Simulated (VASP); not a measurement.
# I2ClO2 (a cell with a defect) in VASP: notebook

The runs below take I2ClO2 (a cell with a defect) through single point, molecular dynamics, with PBE.

Everything below comes from runs of VASP 6.6.1. Logs are shortened: lines on timing, memory, paths and dates and some standing lists are left out, and cuts for length are marked.

## Step 1: Starting point

The cell holds a defect, 5 atoms: a = 4.104 Å, b = 3.339 Å, c = 8.163 Å, α = 89.10°, β = 90.33°, γ = 90.05°.

The cell was built by a generator and needn't be a form met in nature.

## Step 2: Single point, PBE

File INCAR:

```
SYSTEM = I2ClO2
PREC = Accurate
ENCUT = 520
EDIFF = 1E-6
ISMEAR = -1
SIGMA = 0.05
LREAL = .FALSE.
LASPH = .TRUE.
NELM = 60
ALGO = Normal
ISIF = 2
LWAVE = .FALSE.
LCHARG = .FALSE.
GGA = PE
NBANDS = 24
```

File KPOINTS:

```
Automatic mesh
0
G
  4 4 2
  0 0 0
```

File POSCAR:

```
I2ClO2
1.0
    4.1040160000     -0.0016760000     -0.0117890000
   -0.0014530000      3.3387410000      0.0271920000
   -0.0234340000      0.0623650000      8.1628030000
I O Cl
2 2 1
Direct
    0.0187165811      0.5170678566      0.1184112296
    0.5071630739      0.9894024491      0.8612600493
    1.0156501043      0.9475521173      0.9854265333
    0.5069844668      0.4936900761      0.0504835679
    0.5279299512      0.5490800084      0.6435159813
```

Potentials or basis: VASP PAW PBE potentials, release 64 (I, O, Cl).

The run is started by

```
$ cat potpaw_PBE.64/I/POTCAR potpaw_PBE.64/O/POTCAR potpaw_PBE.64/Cl/POTCAR > POTCAR
$ mpirun -np 1 vasp_std > vasp.out
```

OUTCAR:

```text
SYSTEM = I2ClO2
   PREC = Accurate
   ENCUT = 520
   EDIFF = 1E-6
   ISMEAR = -1
   LREAL = .FALSE.
   LASPH = .TRUE.
   NELM = 60
   ISIF = 2
   GGA = PE

 ion  position               nearest neighbor table
   1  0.019  0.517  0.118-   3 1.79   4 2.08   4 2.17   3 2.20   2 3.29   2 3.34   2 3.42   2 3.46

   2  0.507  0.989  0.861-   4 2.25   3 2.27   4 2.30   3 2.32   5 2.33   5 2.56   1 3.29   1 3.34
                             1 3.42   1 3.46
   3  0.016  0.948  0.985-   1 1.79   1 2.20   2 2.27   2 2.32
   4  0.507  0.494  0.050-   1 2.08   1 2.17   2 2.25   2 2.30
   5  0.528  0.549  0.644-   2 2.33   2 2.56

  LATTYP: Found a triclinic cell.
 ALAT       =     8.1630748718
 B/A-ratio  =     0.4090189172
 C/A-ratio  =     0.5027558045
 COS(alpha) =     0.0008669372
 COS(beta)  =     0.0057462842
 COS(gamma) =     0.0157847312

  Lattice vectors:

 A1 = (  -0.0234340000,   0.0623650000,   8.1628030000)
 A2 = (  -0.0014530000,   3.3387410000,   0.0271920000)
 A3 = (  -4.1040160000,   0.0016760000,   0.0117890000)

Analysis of symmetry for initial positions (statically):
=====================================================================
 Subroutine PRICEL returns:
 Original cell was already a primitive cell.

 Routine SETGRP: Setting up the symmetry group for a
 triclinic supercell.

 Subroutine GETGRP returns: Found  1 space group operations
 (whereof  1 operations were pure point group operations)
 out of a pool of  2 trial point group operations.

The static configuration has the point symmetry C_1 .

Analysis of symmetry for dynamics (positions and initial velocities):
=====================================================================
 Subroutine PRICEL returns:
 Original cell was already a primitive cell.

 Routine SETGRP: Setting up the symmetry group for a
 triclinic supercell.

 Subroutine GETGRP returns: Found  1 space group operations
 (whereof  1 operations were pure point group operations)
 out of a pool of  2 trial point group operations.

The dynamic configuration has the point symmetry C_1 .

 Subroutine INISYM returns: Found  1 space group operations
 (whereof  1 operations are pure point group operations),
 and found     1 'primitive' translations

----------------------------------------------------------------------------------------

                                     Primitive cell

  volume of cell :     111.8408

  direct lattice vectors                    reciprocal lattice vectors
     4.104016000 -0.001676000 -0.011789000     0.243665816  0.000100351  0.000698756
    -0.001453000  3.338741000  0.027192000     0.000115751  0.299532784 -0.002288142
    -0.023434000  0.062365000  8.162803000     0.000351525 -0.000997661  0.122515569

  length of vectors
     4.104033274  3.338852045  8.163074872     0.243666838  0.299541546  0.122520136

  position of ions in fractional coordinates (direct lattice)
     0.018716581  0.517067857  0.118411230
     0.507163074  0.989402449  0.861260049
     0.015650104  0.947552117  0.985426533
     0.506984467  0.493690076  0.050483568
     0.527929951  0.549080008  0.643515981

  ion indices of the primitive-cell ions
   primitive index   ion index
                 1           1
                 2           2
                 3           3
                 4           4
                 5           5

----------------------------------------------------------------------------------------

 KPOINTS: Automatic mesh

Automatic generation of k-mesh.
 Grid dimensions read from file:
 generate k-points for:    4    4    2

 Generating k-lattice:

  Cartesian coordinates                     Fractional coordinates (reciprocal lattice)
     0.060916454  0.000025088  0.000174689     0.250000000  0.000000000 -0.000000000
     0.000028938  0.074883196 -0.000572035    -0.000000000  0.250000000  0.000000000
     0.000175762 -0.000498831  0.061257785     0.000000000 -0.000000000  0.500000000

  Length of vectors
     0.060916710  0.074885386  0.061260068

  Shift w.r.t. Gamma in fractional coordinates (k-lattice)
     0.000000000  0.000000000  0.000000000

 Subroutine IBZKPT returns following result:
 ===========================================

 Found     20 irreducible k-points:

 Following reciprocal coordinates:
            Coordinates               Weight
  0.000000  0.000000  0.000000      1.000000
  0.250000 -0.000000 -0.000000      2.000000
  0.500000 -0.000000 -0.000000      1.000000
 -0.000000  0.250000  0.000000      2.000000
  0.250000  0.250000  0.000000      2.000000
  0.500000  0.250000 -0.000000      2.000000
[... 12 lines left out ...]
  0.250000  0.500000  0.500000      2.000000
  0.500000  0.500000  0.500000      1.000000
   k-points           NKPTS =     20   k-points in BZ     NKDIM =     20   number of bands    NBANDS=     24
   number of dos      NEDOS =    301   number of ions     NIONS =      5
   total plane-waves  NPLWV =  57344
   dimension x,y,z NGX =    32 NGY =   28 NGZ =   64
   dimension x,y,z NGXF=    64 NGYF=   56 NGZF=  128
   ions per type =               2   2   1
   NGX,Y,Z   is equivalent  to a cutoff of  12.96, 13.94, 13.03 a.u.
   NGXF,Y,Z  is equivalent  to a cutoff of  25.93, 27.88, 26.07 a.u.
 SYSTEM =  I2ClO2
   PREC   = accura    normal or accurate (medium, high low for compatibility)
   ISTART =      0    job   : 0-new  1-cont  2-samecut
   ICHARG =      2    charge: 1-file 2-atom 10-const
   ISPIN  =      1    spin polarized calculation?
   LNONCOLLINEAR =      F non collinear calculations
   LSORBIT =      F    spin-orbit coupling
   LASPH  =      T    aspherical Exc in radial PAW
   ENCUT  =  520.0 eV  38.22 Ry    6.18 a.u.   7.63  6.21 15.18*2*pi/ulx,y,z
   NELM   =     60;   NELMIN=  2; NELMDL= -5     # of ELM steps
   EDIFF  = 0.1E-05   stopping-criterion for ELM
   LREAL  =      F    real-space projection
   EDIFFG = 0.1E-04   stopping-criterion for IOM
   NSW    =      0    number of steps for IOM
   IBRION =     -1    ionic relax: 0-MD 1-quasi-New 2-CG
   NFREE  =      0    steps in history (QN), initial steepest desc. (CG)
   ISIF   =      2    stress and relaxation
   ISYM   =      2    0-nonsym 1-usesym 2-fastsym
   POTIM  = 0.5000    time-step for ionic-motion
   TEBEG  =    0.0;   TEEND  =   0.0 temperature during run
   PSTRESS=    0.0 pullay stress
   NELECT =      33.0000    total number of electrons
   NUPDOWN=      -1.0000    fix difference up-down
   EMIN   =  10.00;   EMAX   =-10.00  energy-range for DOS
   EFERMI =   0.00;   METHOD = LEGACY
   ISMEAR =    -1;   SIGMA  =   0.05  broadening in eV -4-tet -1-fermi 0-gaus
   EFERMI_NEDOS =   21; number of points for ismear=-14 and -15
   IALGO  =     38    algorithm
   IMIX   =      4    mixing-type and parameters
     AMIX     =   0.40;   BMIX     =  1.00
     AMIX_MAG =   1.60;   BMIX_MAG =  1.00
  volume/ion in A,a.u.               =      22.37       150.95
  Fermi-wavevector in a.u.,A,eV,Ry     =   1.089882  2.059578 16.161572  1.187842
  Thomas-Fermi vector in A             =   2.226094
   LORBIT       =      0    0 simple, 1 ext, 2 COOP (PROOUT), +10 PAW based schemes
   GGA     = PE    functional components
   LHFCALC =     F    Hartree Fock is set to
   AEXX    =    0.0000 exact exchange contribution
   IVDW    =     0    specifies the selected vdW correction
   LEPSILON=     F    determine dielectric tensor
   LRPA    =     F    only Hartree local field effects (RPA)
 non-spin polarized calculation
  energy-cutoff  :      520.00
  volume of cell :      111.84
 maximum number of plane-waves:      3034
 NGX is ok and might be reduce to    32
   NGX = 15   NGY = 13   NGZ = 31

 number of electron      32.9999999 magnetization

 Free energy of the ion-electron system (eV)
  ---------------------------------------------------
  ext. energy  EPLUGINS =         0.00000000
  ---------------------------------------------------
  free energy    TOTEN  =        -8.37853993 eV

  energy without entropy =       -8.34787519  energy(sigma->0) =       -8.36320756

 E-fermi :   5.5689     XC(G=0):  -8.5278

 val. band max:        5.5658035393   @ k =  -0.2500   0.2500   0.0000
 cond. band min:       5.5907078205   @ k =   0.5000  -0.0000  -0.0000
 fundamental gap:      0.0249042812
 Fermi energy:         5.5688904674

 k-point     1 :       0.0000    0.0000    0.0000
  band No.  band energies     occupation
      1     -18.3435      2.00000
      2     -14.8294      2.00000
      3     -12.9268      2.00000
      4      -9.0747      2.00000
      5      -6.1801      2.00000
      6      -5.2959      2.00000
[... 16 lines left out ...]
     23      10.8733      0.00000
     24      12.7909      0.00000

 k-point     2 :       0.2500   -0.0000   -0.0000
  band No.  band energies     occupation
      1     -18.0349      2.00000
      2     -15.3401      2.00000
      3     -12.8727      2.00000
      4      -9.0957      2.00000
      5      -7.1131      2.00000
      6      -4.1731      2.00000
[... 16 lines left out ...]
     23      11.5615      0.00000
     24      12.4040      0.00000

 k-point     3 :       0.5000   -0.0000   -0.0000
  band No.  band energies     occupation
      1     -17.5526      2.00000
      2     -16.0309      2.00000
      3     -12.8029      2.00000
      4      -8.6309      2.00000
      5      -8.2627      2.00000
      6      -3.3750      2.00000
[... 16 lines left out ...]
     23      10.8118      0.00000
     24      12.8584      0.00000
[... 406 lines left out ...]
 k-point    19 :       0.2500    0.5000    0.5000
  band No.  band energies     occupation
      1     -16.9460      2.00000
      2     -15.4805      2.00000
      3     -11.6747      2.00000
      4     -10.0323      2.00000
      5      -9.1435      2.00000
      6      -3.9812      2.00000
[... 16 lines left out ...]
     23      11.7528      0.00000
     24      13.0258      0.00000

 k-point    20 :       0.5000    0.5000    0.5000
  band No.  band energies     occupation
      1     -16.7086      2.00000
      2     -15.4733      2.00000
      3     -11.6528      2.00000
      4     -10.5180      2.00000
      5      -9.7970      2.00000
      6      -3.8415      2.00000
[... 16 lines left out ...]
     23      11.0766      0.00000
     24      12.6926      0.00000

------------------------ aborting loop because EDIFF is reached ----------------------------------------

  FORCE on cell =-STRESS in cart. coord.  units (eV):
  Direction    XX          YY          ZZ          XY          YZ          ZX
  --------------------------------------------------------------------------------------
  -------------------------------------------------------------------------------------
  Total       22.5959793     27.2303438     20.4356155     -0.0775859     -3.2628301     -0.6519910
  in kB      323.6989827    390.0886297    292.7506642     -1.1114578    -46.7417129     -9.3401051
  external PRESSURE =     335.5127589 kB  Pullay stress =       0.0000000 kB

 VOLUME and BASIS-vectors are now :
 -----------------------------------------------------------------------------
  energy-cutoff  :      520.00
  volume of cell :      111.84
      direct lattice vectors                 reciprocal lattice vectors
     4.104016000 -0.001676000 -0.011789000     0.243665816  0.000100351  0.000698756
    -0.001453000  3.338741000  0.027192000     0.000115751  0.299532784 -0.002288142
    -0.023434000  0.062365000  8.162803000     0.000351525 -0.000997661  0.122515569

 POSITION                                       TOTAL-FORCE (eV/Angst)
 -----------------------------------------------------------------------------------
      0.07329      1.73371      0.98041        -0.142843     -0.789167      6.969712
      2.05979      3.35622      7.05122        -0.302461      1.359129     -2.177412
      0.03976      3.22506      8.06942         0.059826      0.557233     -1.551436
      2.07877      1.65060      0.41954         0.102457     -1.326823      0.583117
      2.15075      1.87248      5.26160         0.283021      0.199628     -3.823981
 -----------------------------------------------------------------------------------
    total drift:                               -0.000203      0.000032     -0.001048

  FREE ENERGIE OF THE ION-ELECTRON SYSTEM (eV)
  ---------------------------------------------------
  free  energy   TOTEN  =        -8.3785399325 eV

  energy  without entropy=       -8.3478751935  energy(sigma->0) =       -8.36320756
```

Wall time 27 s (1 thread of Intel Xeon 6975P-C (Granite Rapids), shared host); peak memory 0.25 GiB.

What came out:

| Property | Result |
| --- | --- |
| Free energy | -8.3785 eV |
| Pressure | 33.6 GPa |
| Largest force | 7.016 eV/Å |
| Band gap on the k mesh | none (metal or under the smearing width) |

Forces in eV/Å, atoms in the order of the input:
```
I   -0.143 -0.789  6.970
I   -0.302  1.359 -2.177
O    0.060  0.557 -1.551
O    0.102 -1.327  0.583
Cl   0.283  0.200 -3.824
```

Levels at points of the mesh, in eV from the Fermi level:
| k point | band 13 | band 14 | band 15 | band 16 | band 17 | band 18 | band 19 | band 20 |
| --- | --- | --- | --- | --- | --- | --- | --- | --- |
| (0.00, 0.00, 0.00) | -4.68 | -4.27 | -2.61 | -0.95 | -0.59 | 0.53 | 2.23 | 2.78 |
| (0.50, 0.00, 0.00) | -4.75 | -3.49 | -1.35 | -0.88 | -0.16 | 0.02 | 0.88 | 2.71 |
| (0.00, 0.50, 0.00) | -4.20 | -3.90 | -0.76 | -0.35 | 0.23 | 1.31 | 1.89 | 2.43 |
| (0.50, 0.50, 0.00) | -4.64 | -4.41 | -2.55 | -1.17 | 0.38 | 1.06 | 1.92 | 3.09 |
| (0.00, 0.00, 0.50) | -4.67 | -4.19 | -2.83 | -0.91 | -0.56 | 0.58 | 2.16 | 2.65 |
| (0.50, 0.00, 0.50) | -4.76 | -3.44 | -1.37 | -0.82 | -0.18 | 0.05 | 0.91 | 2.67 |
| (0.00, 0.50, 0.50) | -4.20 | -3.91 | -0.76 | -0.35 | 0.31 | 1.44 | 1.78 | 2.44 |
| (0.50, 0.50, 0.50) | -4.63 | -4.40 | -2.53 | -1.03 | 0.33 | 0.98 | 1.80 | 3.04 |

Caveat: the k mesh is coarse (spacing up to 0.47 Å⁻¹), so the values aren't converged; the pressure on the cell as given is tens of GPa; an odd number of electrons without spin polarisation forces a metal; a magnetic or distorted state may lie lower.

[end of part 1 of 3]
